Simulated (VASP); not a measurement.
Data:

```xyz
2
Lattice="3.8105 0.0000 0.0000 0.0000 3.8105 0.0000 0.0000 0.0000 3.8105" Properties=species:S:1:pos:R:3 pbc="T T T"
Tl     0.0000     0.0000     0.0000
Cl     1.9053     1.9053     1.9053
```

Calculation: MS2 meta-GGA, VASP's PBE PAW potentials (set 64) (plane waves; VASP). Numerical set-up: 520 eV cut-off, 8×8×8 Γ-centred mesh, tetrahedra with Blöchl corrections, potentials Tl_d Cl.

Unless said otherwise, spin-orbit coupling is left out, though it shifts the bands of the heavy elements here.

Question: Give the energies of bands 7 to 13 at the high-symmetry points, in eV from the valence-band maximum.

Answer: 
```json
[
 {"band": "7", "Γ": "-4.50", "X": "-5.56", "M": "-3.26", "R": "-2.26"},
 {"band": "8", "Γ": "-1.76", "X": "-1.31", "M": "-3.26", "R": "-2.26"},
 {"band": "9", "Γ": "-1.76", "X": "-1.31", "M": "-3.24", "R": "-2.26"},
 {"band": "10", "Γ": "-1.76", "X": "0.00", "M": "-1.27", "R": "-1.95"},
 {"band": "11", "Γ": "8.03", "X": "2.17", "M": "4.99", "R": "2.56"},
 {"band": "12", "Γ": "8.03", "X": "6.78", "M": "4.99", "R": "2.56"},
 {"band": "13", "Γ": "8.07", "X": "6.78", "M": "8.71", "R": "2.56"}
]
```

The gap is direct, 2.17 eV, from the valence maximum at X to the conduction minimum at X.

The compound is TlCl in the CsCl type structure. It was relaxed first.
